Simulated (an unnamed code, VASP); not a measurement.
One calculation of AlBSb2, two programs

POSCAR

```
AlBSb2
1.0
    2.0351800968      1.1750117768      6.7555684082
   -2.0351800968      1.1750117768      6.7555684082
    0.0000000000     -2.3500235535      6.7555684082
B Al Sb
1 1 2
Direct
    0.9985247746     -0.0014752254     -0.0014752254
    0.4993141293      0.4993141293      0.4993141293
    0.3668779811      0.3668779811      0.3668779811
    0.8852831148      0.8852831148      0.8852831148
```

Contents of INCAR.step1:

```
SYSTEM = AlBSb2
  PREC = Accurate
  ENCUT = 520
  ISMEAR = -1
  SIGMA = 0.02
  LREAL = .FALSE.
  LASPH = .TRUE.
  NELM = 100
  NBANDS = 16
  GGA = PE
  ALGO = Normal
  EDIFF = 1E-4
  LWAVE = .TRUE.
  LCHARG = .FALSE.
```

The input INCAR.step2:

```
SYSTEM = AlBSb2
  PREC = Accurate
  ENCUT = 520
  EDIFF = 1E-6
  ISMEAR = -1
  SIGMA = 0.02
  LREAL = .FALSE.
  LASPH = .TRUE.
  NELM = 100
  ALGO = Normal
  ISIF = 2
  LWAVE = .FALSE.
  LCHARG = .FALSE.
  METAGGA = R2SCAN
  LMIXTAU = .TRUE.
  NBANDS = 16
  ISTART = 1
```

File KPOINTS:

```
Automatic mesh
0
G
  8 8 8
  0 0 0
```

Input for the unnamed code:

```yaml
crystal:
  lattice:
    - [2.0351800968, 1.1750117768, 6.7555684082]
    - [-2.0351800968, 1.1750117768, 6.7555684082]
    - [0.0, -2.3500235535, 6.7555684082]
  atoms:
    - { symbol: B, position: [0.9985247746, -0.0014752254, -0.0014752254] }
    - { symbol: Al, position: [0.4993141293, 0.4993141293, 0.4993141293] }
    - { symbol: Sb, position: [0.3668779811, 0.3668779811, 0.3668779811] }
    - { symbol: Sb, position: [0.8852831148, 0.8852831148, 0.8852831148] }
kpoints:
  mp_grid: { grid: [8, 8, 8] }
  band_path:
    path:
      - [0.0, 0.0, 0.0]
      - [-0.5, -0.5, -0.5]
      - [-0.5, -0.1864375758, -0.8135624242]
      - [-0.1864375758, 0.1864375758, -0.5]
      - [0.0, 0.0, -0.5]
      - [0.0, 0.3432187879, -0.3432187879]
      - [-0.3432187879, 0.0, -0.6567812121]
      - [-0.5, 0.0, -0.5]
      - [0.149251, 0.149251, 0.149251]
    npoints: 1
hamiltonian:
  xc: r2scan
scf:
  occupations: { method: fermi_dirac, width: 0.02 }
  n_extra_bands: 5
output:
  forces: true
  stress: true
  eigenvalues: true
```

Change from the starting cell: biaxial_xy strain +1.0%.

Alike in both runs: task single point; functional r2SCAN; k mesh 8 × 8 × 8; occupations fermi-dirac, width 0.02 eV; no spin polarisation.

```csv
,VASP,unnamed code
version,VASP 6.6.1,unnamed code
potentials or method,"VASP PAW PBE potentials, release 64 (B, Al, Sb)","plane waves, PAW"
plane-wave cutoff (eV),520,500
valence electrons in the cell,16,36
```

```csv
,VASP,unnamed code,unnamed code less VASP
pressure (GPa),-1.0,-1.2,-0.25
largest component of the traceless stress (GPa),0.72,0.68,-0.035
rms of the force components (eV/Å),0.013,0.004,-0.0089
```

Atom by atom the forces differ by 0.015 eV/Å (rms over components). The two sets of potentials don't hold the same shells in valence.

Caveats: the PAW data sets were made with another functional, which shifts forces and pressure a little (VASP). The runs have no spin-orbit coupling, so splittings on Sb are missing.

Cost of the runs:

- unnamed code: 11 s of wall time on 4 threads (processor not recorded), started by `dft run input.yaml --threads 4 --pin off --max-ram 3686MiB --backend cpu --events-out ev --progress --plain --runs-dir out`.

Each time is that of a single run on a host shared with other jobs, which can slow it. A time includes anything else that the run computed. The unnamed code was a development build. These times show the scale of the cost.
